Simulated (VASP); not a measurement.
These are modified Becke-Johnson potential (mBJ) with spin-orbit coupling, VASP's PBE PAW potentials (set 64) (plane waves; VASP) values and carry that method's errors.

A VASP calculation is set up with these files.

**KPOINTS**
```
Automatic mesh
0
Gamma
4 5 5
0 0 0
```

**INCAR**
```
! general
SYSTEM     = InP
PREC       = Accurate
ENCUT      = 400   ! plane-wave cut-off (eV)
LREAL      = F
LASPH      = T   ! aspherical one-centre terms

! electronic loop
EDIFF      = 1E-6
NELM       = 200
ALGO       = Normal
LMAXMIX    = 4   ! l cut-off of mixed one-centre charges
LMIXTAU    = T

! smearing
ISMEAR     = 0   ! Gaussian
SIGMA      = 0.05   ! width (eV)

! functional
METAGGA    = MBJ
GGA_COMPAT = F

! spin
MAGMOM     = 0 0 0 0 0 0 0 0 0 0 0 0
LSORBIT    = T

! ions
ISIF       = 0

! output
LWAVE      = F
LCHARG     = F
LORBIT     = 11
```

File POSCAR:
```
InP
5.9047410
  0.9999999760   0.0000000000   0.0000000000
  0.0000000000   0.7130155039   0.0000000000
  0.0000000000   0.0000000000   0.7008654551
In P
2 2
Cart
  0.9985864326   0.0000000000   0.0000000000
  0.4985864446   0.3565077520   0.3504327275
  0.2514135374   0.0000000000   0.3504327275
  0.7514135254   0.3565077520   0.0000000000
```

KPOINTS_OPT:
```
k-points along high-symmetry lines
15
Line-mode
Reciprocal
  0.000000   0.000000   0.000000 ! GAMMA
  0.500000   0.500000   0.000000 ! S

  0.000000   0.000000   0.000000 ! GAMMA
  0.000000   0.000000   0.500000 ! Z

  0.000000   0.000000   0.000000 ! GAMMA
  0.500000   0.000000   0.000000 ! X

  0.000000   0.000000   0.000000 ! GAMMA
  0.000000   0.500000   0.000000 ! Y

  0.000000   0.000000   0.000000 ! GAMMA
  0.500000   0.000000   0.500000 ! U

  0.000000   0.000000   0.000000 ! GAMMA
  0.000000   0.500000   0.500000 ! T

  0.500000   0.500000   0.000000 ! S
  0.500000   0.500000   0.500000 ! R

  0.000000   0.000000   0.500000 ! Z
  0.500000   0.500000   0.500000 ! R
```

POTCAR, in this order: In_d P (PBE.64 set). Program: vasp_ncl.

Output of the run:

OUTCAR:
```
 ion  position               nearest neighbor table
   1  0.999  0.000  0.000-   3 2.55   3 2.55   4 2.56   4 2.56
   2  0.499  0.500  0.500-   4 2.55   4 2.55   3 2.56   3 2.56
   3  0.251  0.000  0.500-   1 2.55   1 2.55   2 2.56   2 2.56
   4  0.751  0.500  0.000-   2 2.55   2 2.55   1 2.56   1 2.56
  LATTYP: Found a simple orthorhombic cell.
 ALAT       =     4.1384289882
 B/A-ratio  =     1.0173357793
 C/A-ratio  =     1.4268073405
 Subroutine PRICEL returns following result:
  LATTYP: Found a body centered orthorhombic cell.
 ALAT       =     4.1384289882
 B/A-ratio  =     1.0173357793
 C/A-ratio  =     1.4268073405
 Subroutine GETGRP returns: Found  4 space group operations
The static configuration has the point symmetry C_2v.
The dynamic configuration has the point symmetry C_2v.
The overall configuration has the point symmetry C_2v.
 Subroutine INISYM returns: Found  4 space group operations
 Subroutine IBZKPT returns following result:
 Found     36 irreducible k-points:

 Following reciprocal coordinates:
            Coordinates               Weight
  0.000000  0.000000  0.000000      1.000000
...
```

File OSZICAR:
```
       N       E                     dE             d eps       ncg     rms          rms(c)
DAV:   1     0.950804537489E+03    0.95080E+03   -0.13716E+04  3168   0.154E+03
DAV:   2     0.654722175475E+03   -0.29608E+03   -0.28964E+03  3172   0.416E+02
DAV:   3     0.615536517072E+03   -0.39186E+02   -0.38401E+02  3728   0.180E+02
DAV:   4     0.613426105627E+03   -0.21104E+01   -0.21016E+01  3940   0.415E+01
DAV:   5     0.613305312586E+03   -0.12079E+00   -0.12076E+00  5820   0.818E+00    0.154E+01
DAV:   6     0.613488236630E+03    0.18292E+00   -0.23203E+01  3556   0.494E+01    0.956E+00
DAV:   7     0.610037327418E+03   -0.34509E+01   -0.85474E+01  4004   0.734E+01    0.788E+00
DAV:   8     0.613505226684E+03    0.34679E+01   -0.72501E+00  3220   0.249E+01    0.473E+00
DAV:   9     0.614138547517E+03    0.63332E+00   -0.87773E-01  3468   0.709E+00    0.499E+00
DAV:  10     0.616263051236E+03    0.21245E+01   -0.35572E+00  3532   0.119E+01    0.289E+00
DAV:  11     0.616438955161E+03    0.17590E+00   -0.12391E+00  3276   0.592E+00    0.342E+00
DAV:  12     0.616041880829E+03   -0.39707E+00   -0.39308E-01  3480   0.373E+00    0.546E+00
DAV:  13     0.616768913773E+03    0.72703E+00   -0.33296E-01  3288   0.342E+00    0.184E+00
DAV:  14     0.616929816243E+03    0.16090E+00   -0.16360E-01  3384   0.237E+00    0.113E+00
DAV:  15     0.617006953777E+03    0.77138E-01   -0.51890E-02  3824   0.121E+00    0.899E-01
DAV:  16     0.616987507614E+03   -0.19446E-01   -0.48387E-03  3544   0.644E-01    0.104E+00
DAV:  17     0.616941596723E+03   -0.45911E-01   -0.90519E-03  3584   0.889E-01    0.984E-01
DAV:  18     0.616930931795E+03   -0.10665E-01   -0.34512E-02  3380   0.105E+00    0.825E-01
DAV:  19     0.616990436866E+03    0.59505E-01   -0.77882E-03  3532   0.916E-01    0.451E-01
DAV:  20     0.616980404286E+03   -0.10033E-01   -0.76374E-03  3468   0.622E-01    0.408E-01
DAV:  21     0.617010056663E+03    0.29652E-01   -0.15848E-03  3608   0.437E-01    0.193E-01
DAV:  22     0.617020526220E+03    0.10470E-01   -0.70700E-04  3296   0.125E-01    0.179E-01
DAV:  23     0.617032195399E+03    0.11669E-01   -0.19434E-04  3744   0.118E-01    0.162E-01
DAV:  24     0.617048925554E+03    0.16730E-01   -0.16497E-04  3896   0.849E-02    0.120E-01
DAV:  25     0.617067109527E+03    0.18184E-01   -0.14963E-04  3240   0.704E-02    0.849E-02
DAV:  26     0.617075101316E+03    0.79918E-02   -0.11732E-04  3348   0.657E-02    0.697E-02
DAV:  27     0.617076359601E+03    0.12583E-02   -0.15028E-05  3704   0.435E-02    0.727E-02
DAV:  28     0.617079024139E+03    0.26645E-02   -0.30233E-06  2740   0.197E-02    0.563E-02
DAV:  29     0.617081139556E+03    0.21154E-02   -0.36316E-06  3016   0.182E-02    0.417E-02
DAV:  30     0.617083423962E+03    0.22844E-02   -0.10237E-06  2352   0.116E-02    0.250E-02
DAV:  31     0.617086493064E+03    0.30691E-02   -0.29082E-06  2664   0.112E-02    0.388E-03
DAV:  32     0.617086123966E+03   -0.36910E-03   -0.40690E-06  2848   0.142E-02    0.388E-03
DAV:  33     0.617086835963E+03    0.71200E-03   -0.17031E-06  2508   0.133E-02    0.350E-03
DAV:  34     0.617086642982E+03   -0.19298E-03   -0.46459E-07  1948   0.650E-03    0.345E-03
DAV:  35     0.617086705253E+03    0.62270E-04   -0.43315E-07  1668   0.651E-03    0.521E-03
DAV:  36     0.617087491581E+03    0.78633E-03   -0.12614E-07  1656   0.398E-03    0.906E-04
DAV:  37     0.617087517031E+03    0.25450E-04   -0.13978E-07  1656   0.254E-03    0.110E-03
DAV:  38     0.617087362705E+03   -0.15433E-03   -0.59347E-08  1656   0.359E-03    0.185E-03
DAV:  39     0.617087406120E+03    0.43415E-04   -0.16425E-08  1644   0.182E-03    0.164E-03
DAV:  40     0.617087427638E+03    0.21518E-04   -0.77918E-09  1644   0.821E-04    0.139E-03
DAV:  41     0.617087370394E+03   -0.57244E-04   -0.63408E-09  1644   0.583E-04    0.156E-03
DAV:  42     0.617087354836E+03   -0.15558E-04   -0.17866E-08  1644   0.110E-03    0.119E-03
DAV:  43     0.617087401555E+03    0.46719E-04   -0.12765E-08  1620   0.118E-03    0.845E-04
DAV:  44     0.617087489926E+03    0.88371E-04   -0.52269E-09  1616   0.739E-04    0.274E-04
DAV:  45     0.617087505669E+03    0.15742E-04   -0.18341E-09  1608   0.424E-04    0.217E-04
DAV:  46     0.617087511271E+03    0.56021E-05   -0.17387E-09  1608   0.399E-04    0.148E-04
DAV:  47     0.617087509479E+03   -0.17914E-05   -0.68992E-10  1608   0.239E-04    0.167E-04
DAV:  48     0.617087509835E+03    0.35574E-06   -0.42909E-10  1608   0.199E-04
   1 F= 0.61708751E+03 E0= 0.61708751E+03  d E =-.866593E-13  mag=     0.0000     0.0000    -0.0000
       N       E                     dE             ncg
       N       E                     dE             ncg
       N       E                     dE             ncg
       N       E                     dE             ncg
```

File OUTCAR:
```
------------------------ aborting loop because EDIFF is reached ----------------------------------------
  volume of cell :      102.88
      direct lattice vectors                 reciprocal lattice vectors
     5.904740858  0.000000000  0.000000000     0.169355442  0.000000000  0.000000000
     0.000000000  4.210171880  0.000000000     0.000000000  0.237519994  0.000000000
     0.000000000  0.000000000  4.138428988     0.000000000  0.000000000  0.241637588
  FREE ENERGIE OF THE ION-ELECTRON SYSTEM (eV)
  ---------------------------------------------------
  free  energy   TOTEN  =       617.0875098350 eV

  energy  without entropy=      617.0875098350  energy(sigma->0) =      617.08750984

     CMBJ =    1.0000

     CMBJA=   -0.0120

     CMBJB=    1.0230

     CMBJE=    0.5000

    CMBJ =    1.2218

 total charge

# of ion       s       p       d       tot
------------------------------------------
    1        0.751   0.758   9.919  11.428
    2        0.751   0.758   9.919  11.428
    3        0.998   1.539   0.000   2.537
    4        0.998   1.539   0.000   2.537
--------------------------------------------------
tot          3.499   4.593  19.838  27.930

 magnetization (x)

# of ion       s       p       d       tot
------------------------------------------
    1        0.000   0.000   0.000   0.000
    2        0.000   0.000   0.000   0.000
    3        0.000   0.000   0.000   0.000
    4        0.000   0.000   0.000   0.000
--------------------------------------------------
tot          0.000   0.000   0.000   0.000

 magnetization (y)

# of ion       s       p       d       tot
------------------------------------------
    1       -0.000   0.000   0.000  -0.000
    2       -0.000   0.000   0.000  -0.000
    3       -0.000  -0.000   0.000  -0.000
    4       -0.000  -0.000   0.000  -0.000
--------------------------------------------------
tot         -0.000  -0.000   0.000  -0.000

 magnetization (z)

# of ion       s       p       d       tot
------------------------------------------
    1        0.000   0.000  -0.000   0.000
    2        0.000   0.000  -0.000   0.000
    3        0.000   0.000   0.000   0.000
    4        0.000   0.000   0.000   0.000
--------------------------------------------------
tot          0.000   0.000  -0.000   0.000

 Ion:    1  E_soc:     -0.0651324

 Ion:    2  E_soc:     -0.0651324

 Ion:    3  E_soc:     -0.0010425

 Ion:    4  E_soc:     -0.0010425
```
(Selected blocks of OUTCAR.)

OUTCAR:
```
 val. band max:        4.9238005249   @ k =   0.0000   0.0000   0.0000

 cond. band min:       6.4011852117   @ k =   0.0000   0.0000   0.0000


 Fermi energy:         5.1578065416

 k-point     1 :       0.0000    0.0000    0.0000
  band No.  band energies     occupation
      1     -10.0867      1.00000
      2     -10.0867      1.00000
      3     -10.0411      1.00000
      4     -10.0411      1.00000
      5     -10.0389      1.00000
      6     -10.0389      1.00000
      7      -9.9987      1.00000
      8      -9.9987      1.00000
      9      -9.2702      1.00000
     10      -9.2702      1.00000
     11      -9.2529      1.00000
     12      -9.2529      1.00000
     13      -9.1353      1.00000
     14      -9.1353      1.00000
     15      -9.1339      1.00000
     16      -9.1339      1.00000
     17      -9.1302      1.00000
     18      -9.1302      1.00000
     19      -9.1039      1.00000
     20      -9.1039      1.00000
     21      -6.2968      1.00000
     22      -6.2968      1.00000
     23      -4.1173      1.00000
     24      -4.1173      1.00000
     25      -0.4176      1.00000
     26      -0.4176      1.00000
     27       2.6657      1.00000
     28       2.6657      1.00000
     29       2.8550      1.00000
     30       2.8550      1.00000
     31       4.7772      1.00000
     32       4.7772      1.00000
     33       4.8621      1.00000
     34       4.8621      1.00000
     35       4.9238      1.00000
     36       4.9238      1.00000
     37       6.4012      0.00000
     38       6.4012      0.00000
     39       7.3601      0.00000
     40       7.3601      0.00000
     41       7.8744      0.00000
     42       7.8744      0.00000
     43       9.2981      0.00000
     44       9.2981      0.00000

 k-point     2 :       0.2500    0.0000    0.0000
  band No.  band energies     occupation
      1     -10.0794      1.00000
      2     -10.0794      1.00000
      3     -10.0466      1.00000
      4     -10.0466      1.00000
...
```

mBJ is a potential without an energy functional, so only the levels count.

The compound is InP in the zinc blende structure. This cell is strained: its three edges no longer stand in the ratios of the cubic crystal, which leaves it orthorhombic.
